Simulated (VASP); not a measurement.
# ReS2 in VASP: a series of runs, part 2 of 2

VASP 6.6.1.

### Step 5. Single point, r2SCAN+rVV10

This run uses another cell than the first one.

POSCAR

```
ReS2
1.0
    6.3606915776     -0.0005175226      0.0000000000
    3.1231226447      5.6609214332      0.0000000000
    0.0000000000      0.0000000000     23.0000000000
Re S
8 16
Direct
    0.1312828998      0.1863932038      0.3624307499
    0.2546113645      0.5622931940      0.3668290918
    0.7044516741      0.1609906342      0.3640162538
    0.6814589311      0.5874703889      0.3651805462
    0.9407733274      0.5695008941      0.6331709082
    1.0641017921      0.9454008843      0.6375692501
    1.5139257608      0.5443236991      0.6348194538
    1.4909330178      0.9708034539      0.6359837462
    0.8760805467      0.7784969203      0.3129829685
    0.3400310174      0.8073806983      0.3057626404
    0.0458363432      0.9414679395      0.4236045851
    0.0106355682      0.4774582724      0.4324303218
    0.5096898241      0.9702692390      0.4162926175
    0.8391107244      0.3143529343      0.2888938738
    0.5473336913      0.4331164821      0.4402255074
    0.3752989717      0.2712327719      0.2967167864
    1.6856948678      1.1615248491      0.5837073825
    1.1495483487      1.1903261486      0.5763954149
    0.8553536745      1.3244133898      0.6942373596
    0.8200857202      0.8605613162      0.7032832136
    1.3193041452      1.3532971678      0.6870170315
    1.6480510006      0.6986776060      0.5597744926
    1.3562739675      0.8174411538      0.7111061262
    1.1847491237      0.6543358157      0.5675696782
```

INCAR.step1

```
SYSTEM = ReS2
ALGO = Normal ; EDIFF = 1E-4
ENCUT = 520 ; GGA = PE
ISMEAR = 0 ; LASPH = .True.
LCHARG = .False. ; LREAL = Auto
LUSENCCL = .False. ; LWAVE = .True.
NBANDS = 94 ; NELM = 60
PREC = Accurate ; SIGMA = 0.01
```

INCAR.step2

```
SYSTEM = ReS2
ALGO = Normal ; BPARAM = 11.95
CPARAM = 0.0093 ; EDIFF = 1E-7
ENCUT = 520 ; ISIF = 2
ISMEAR = 0 ; ISTART = 1
IVDW_NL = 2 ; LASPH = .True.
LCHARG = .False. ; LMIXTAU = .True.
LREAL = Auto ; LUSENCCL = .False.
LUSE_VDW = .True. ; LWAVE = .False.
METAGGA = R2SCAN ; NBANDS = 94
NELM = 60 ; PREC = Accurate
SIGMA = 0.01
```

KPOINTS

```
k-points
0
Gamma
  4 4 1
  0 0 0
```

Potentials or basis: VASP PAW PBE potentials, release 64 (Re, S).

Command:

```sh
cat potpaw_PBE.64/Re/POTCAR potpaw_PBE.64/S/POTCAR > POTCAR
cp INCAR.step1 INCAR
mpirun -np 1 vasp_std > vasp.out
cp INCAR.step2 INCAR
mpirun -np 1 vasp_std > vasp.out
```

OUTCAR:

```text
SYSTEM = ReS2
   BPARAM = 11.95
   EDIFF = 1E-7
   ENCUT = 520
   ISIF = 2
   ISMEAR = 0
   ISTART = 1
   IVDW_NL = 2
   LASPH = .True.
   LREAL = Auto
   METAGGA = R2SCAN
   NELM = 60
   PREC = Accurate

 ion  position               nearest neighbor table
   1  0.131  0.186  0.362-  12 2.31  14 2.35  11 2.37  16 2.41  13 2.46  10 2.51   4 2.78   3 2.80
                             2 2.89
   2  0.255  0.562  0.367-  16 2.31  15 2.35  10 2.37  12 2.41   9 2.46  11 2.52   3 2.78   4 2.80
                             1 2.89
   3  0.704  0.161  0.364-  15 2.34  14 2.35  11 2.37  16 2.42  13 2.44   9 2.47   4 2.69   2 2.78
[... 1171 lines left out ...]
  Total        2.6716045      2.6818914      2.2100616     -0.0172525     -0.0896395      0.0314447
  in kB        5.1682551      5.1881553      4.2753943     -0.0333752     -0.1734089      0.0608302
  external PRESSURE =       4.8772683 kB  Pullay stress =       0.0000000 kB

 VOLUME and BASIS-vectors are now :
 -----------------------------------------------------------------------------
  energy-cutoff  :      520.00
  volume of cell :      828.21
      direct lattice vectors                 reciprocal lattice vectors
     6.360691578 -0.000517523  0.000000000     0.157208552 -0.086731744  0.000000000
     3.123122645  5.660921433  0.000000000     0.000014372  0.176641758 -0.000000000
     0.000000000  0.000000000 23.000000000    -0.000000000  0.000000000  0.043478261

 POSITION                                       TOTAL-FORCE (eV/Angst)
 -----------------------------------------------------------------------------------
      1.41718      1.05509      8.33591         0.036962     -0.038058     -0.035501
      3.37561      3.18297      8.43707        -0.035218      0.038688      0.028832
      4.98359      0.91099      8.37237        -0.024470     -0.064570     -0.019135
      6.16929      3.32527      8.39915         0.025007      0.062080      0.016298
      7.76259      3.22341     14.56293         0.035218     -0.038688     -0.028832
      3.36033      5.35181     14.66409        -0.036962      0.038058      0.035501
[... 16 lines left out ...]
      4.81912      4.62729     16.35544        -0.002998      0.001424      0.159424
      3.21870      3.70405     13.05410        -0.000154     -0.040935     -0.117872
 -----------------------------------------------------------------------------------
    total drift:                                0.000006     -0.000064     -0.000042

  FREE ENERGIE OF THE ION-ELECTRON SYSTEM (eV)
  ---------------------------------------------------
  free  energy   TOTEN  =      -559.3491810104 eV

  energy  without entropy=     -559.3491810104  energy(sigma->0) =     -559.34918101
```

OSZICAR.step1:

```text
N       E                     dE             d eps       ncg     rms          rms(c)
DAV:   1     0.207392978954E+04    0.20739E+04   -0.51364E+04  2688   0.144E+03
DAV:   2     0.422843345969E+03   -0.16511E+04   -0.15214E+04  3572   0.119E+03
DAV:   3    -0.901558702662E+02   -0.51300E+03   -0.48698E+03  3408   0.558E+02
DAV:   4    -0.177462413581E+03   -0.87307E+02   -0.84518E+02  3456   0.217E+02
DAV:   5    -0.188424039714E+03   -0.10962E+02   -0.10738E+02  3656   0.604E+01    0.105E+02
DAV:   6    -0.180192798748E+03    0.82312E+01   -0.59443E+01  3656   0.767E+01    0.339E+01
DAV:   7    -0.179188800986E+03    0.10040E+01   -0.18098E+01  3600   0.400E+01    0.257E+01
DAV:   8    -0.178822828640E+03    0.36597E+00   -0.23546E+00  3416   0.142E+01    0.542E+00
DAV:   9    -0.178737115592E+03    0.85713E-01   -0.98632E-01  3648   0.930E+00    0.186E+00
DAV:  10    -0.178737673419E+03   -0.55783E-03   -0.15876E-01  3240   0.352E+00    0.116E+00
DAV:  11    -0.178736011815E+03    0.16616E-02   -0.27931E-02  3528   0.152E+00    0.912E-01
DAV:  12    -0.178736054425E+03   -0.42610E-04   -0.85487E-03  3368   0.789E-01    0.378E-01
DAV:  13    -0.178735793644E+03    0.26078E-03   -0.42005E-03  3032   0.785E-01    0.292E-01
DAV:  14    -0.178735548293E+03    0.24535E-03   -0.40081E-04  1600   0.420E-01    0.163E-01
DAV:  15    -0.178735573994E+03   -0.25701E-04   -0.51316E-04  1944   0.137E-01
   1 F= -.17873557E+03 E0= -.17873557E+03  d E =-.338468E-41
```

Wall time 16 min (1 × NVIDIA H100 80GB with 1 thread of AMD EPYC 7R13 (Zen 3), shared host); peak memory 2 GiB.

Results:

- Free energy: -559.3492 eV
- Largest force: 0.161 eV/Å
- Band gap on the k mesh: 1.50 eV

Forces in eV/Å, atoms in the order of the input:
```
Re   0.037 -0.038 -0.036
Re  -0.035  0.039  0.029
Re  -0.024 -0.065 -0.019
Re   0.025  0.062  0.016
Re   0.035 -0.039 -0.029
Re  -0.037  0.038  0.036
Re  -0.025 -0.062 -0.016
Re   0.024  0.065  0.019
S    0.005  0.013 -0.048
S   -0.001  0.057 -0.077
S    0.003 -0.058  0.075
S    0.000  0.041  0.118
S   -0.004 -0.012  0.048
S    0.003 -0.001 -0.159
S   -0.005  0.000  0.161
S   -0.004 -0.039 -0.113
S    0.004  0.012 -0.048
S   -0.003  0.058 -0.075
S    0.001 -0.057  0.077
S    0.004  0.039  0.113
S   -0.005 -0.013  0.048
S    0.005  0.000 -0.161
S   -0.003  0.001  0.159
S    0.000 -0.041 -0.118
```

Caveat: the PAW data sets were made with another functional, which shifts forces and pressure a little; spin-orbit coupling is left out, which moves the levels of the heavy elements.

### Step 6. Single point, r2SCAN+rVV10

This run uses another cell than the first one.

POSCAR

```
ReS2
1.0
    6.3606915776     -0.0005175226      0.0000000000
    3.1231226447      5.6609214332      0.0000000000
    0.0000000000      0.0000000000     23.0000000000
Re S
8 16
Direct
    0.1312828998      0.1863932038      0.3624307499
    0.2546113645      0.5622931940      0.3668290918
    0.7044516741      0.1609906342      0.3640162538
    0.6814589311      0.5874703889      0.3651805462
    0.9428876317      0.5748005780      0.6331709082
    1.0662160963      0.9507005682      0.6375692501
    1.5160400650      0.5496233830      0.6348194538
    1.4930473221      0.9761031378      0.6359837462
    0.8760805467      0.7784969203      0.3129829685
    0.3400310174      0.8073806983      0.3057626404
    0.0458363432      0.9414679395      0.4236045851
    0.0106355682      0.4774582724      0.4324303218
    0.5096898241      0.9702692390      0.4162926175
    0.8391107244      0.3143529343      0.2888938738
    0.5473336913      0.4331164821      0.4402255074
    0.3752989717      0.2712327719      0.2967167864
    1.6878091721      1.1668245330      0.5837073825
    1.1516626530      1.1956258325      0.5763954149
    0.8574679787      1.3297130737      0.6942373596
    0.8222000245      0.8658610001      0.7032832136
    1.3214184494      1.3585968517      0.6870170315
    1.6501653048      0.7039772899      0.5597744926
    1.3583882718      0.8227408377      0.7111061262
    1.1868634279      0.6596354996      0.5675696782
```

INCAR.step1

```
  PREC = Accurate
  ENCUT = 520
  ISMEAR = 0
  SIGMA = 0.01
  LREAL = Auto
  LASPH = True
  NELM = 100
  NBANDS = 94
  GGA = PE
  ALGO = Normal
  EDIFF = 1E-4
  LWAVE = True
  LCHARG = False
  LUSENCCL = False
```

INCAR.step2

```
  PREC = Accurate
  ENCUT = 520
  EDIFF = 1E-7
  ISMEAR = 0
  SIGMA = 0.01
  LREAL = Auto
  LASPH = True
  NELM = 100
  ALGO = Normal
  ISIF = 2
  LWAVE = False
  LCHARG = True
  METAGGA = R2SCAN
  LMIXTAU = True
  LUSE_VDW = True
  IVDW_NL = 2
  BPARAM = 11.95
  CPARAM = 0.0093
  LELF = True
  LVHAR = True
  NBANDS = 94
  ISTART = 1
  LUSENCCL = False
```

KPOINTS

```
Automatic mesh
0
Gamma
  4 4 1
```

Potentials or basis: VASP PAW PBE potentials, release 64 (Re, S).

Command:

```sh
cat potpaw_PBE.64/Re/POTCAR potpaw_PBE.64/S/POTCAR > POTCAR
cp INCAR.step1 INCAR
mpirun -np 1 vasp_std > vasp.out
cp INCAR.step2 INCAR
mpirun -np 1 vasp_std > vasp.out
```

Wall time 16 min (1 × NVIDIA H100 80GB with 1 thread of AMD EPYC 7R13 (Zen 3), shared host); peak memory 2 GiB.

Results (log left out):

```yaml
Free_energy: -559.3490 eV
Largest_force: 0.165 eV/Å
Band_gap_on_the_k_mesh: 1.50 eV
```

Forces in eV/Å, atoms in the order of the input:
```
Re   0.036 -0.037 -0.035
Re  -0.036  0.039  0.028
Re  -0.026 -0.066 -0.016
Re   0.027  0.063  0.013
Re   0.036 -0.039 -0.028
Re  -0.036  0.037  0.035
Re  -0.027 -0.063 -0.013
Re   0.026  0.066  0.016
S    0.005  0.012 -0.048
S   -0.003  0.057 -0.076
S    0.005 -0.055  0.073
S    0.004  0.042  0.118
S   -0.006 -0.010  0.045
S    0.005 -0.002 -0.159
S   -0.002  0.006  0.165
S   -0.004 -0.039 -0.113
S    0.006  0.010 -0.045
S   -0.005  0.055 -0.073
S    0.003 -0.057  0.076
S    0.004  0.039  0.113
S   -0.005 -0.012  0.048
S    0.002 -0.006 -0.165
S   -0.005  0.002  0.159
S   -0.004 -0.042 -0.118
```

Levels at points of the mesh, in eV from the valence-band top:
| k point | band 72 | band 73 | band 74 | band 75 | band 76 | band 77 | band 78 | band 79 | band 80 | band 81 |
| --- | --- | --- | --- | --- | --- | --- | --- | --- | --- | --- |
| (0.00, 0.00, 0.00) | -0.38 | -0.38 | -0.25 | -0.06 | 0.00 | 1.50 | 1.58 | 2.18 | 2.18 | 2.25 |
| (0.50, 0.00, 0.00) | -0.65 | -0.54 | -0.42 | -0.42 | -0.32 | 1.77 | 1.89 | 2.13 | 2.14 | 2.19 |
| (0.00, 0.50, 0.00) | -0.47 | -0.39 | -0.28 | -0.16 | -0.12 | 1.84 | 1.90 | 2.05 | 2.15 | 2.15 |
| (0.50, 0.50, 0.00) | -0.59 | -0.55 | -0.45 | -0.35 | -0.34 | 1.82 | 1.85 | 2.00 | 2.00 | 2.09 |

Caveat: the PAW data sets were made with another functional, which shifts forces and pressure a little; spin-orbit coupling is left out, which moves the levels of the heavy elements.

### Step 7. Overview

| cell | gap on the mesh (eV) | largest force (eV/Å) |
| --- | --- | --- |
| a = 6.294, b = 6.398, c = 23.000 Å, angles 90.0, 90.0, 61.2°, 24 atoms, atomic positions A | 1.52 | 0.61 |
| a = 6.361, b = 6.465, c = 23.000 Å, angles 90.0, 90.0, 61.1°, 24 atoms, atomic positions B | 1.50 | 0.16 |
| a = 6.361, b = 6.465, c = 23.000 Å, angles 90.0, 90.0, 61.1°, 24 atoms, atomic positions C | 1.50 | 0.16 |
| a = 6.361, b = 6.465, c = 23.000 Å, angles 90.0, 90.0, 61.1°, 24 atoms, atomic positions D | 1.50 | 0.16 |
| a = 6.361, b = 6.465, c = 23.000 Å, angles 90.0, 90.0, 61.1°, 24 atoms, atomic positions E | 1.50 | 0.17 |

Alike in all rows: task single point; level r2SCAN+rVV10; potentials or basis VASP PAW PBE potentials, release 64 (Re, S); no spin polarisation; k mesh 4 × 4 × 1; cutoff (eV) 520; smearing gaussian 0.01 eV.

Caveats: the PAW data sets were made with another functional, which shifts forces and pressure a little; spin-orbit coupling is left out, which moves the levels of the heavy elements.

Total energies depend on the potentials used, so only differences within one code and one set of settings carry meaning.
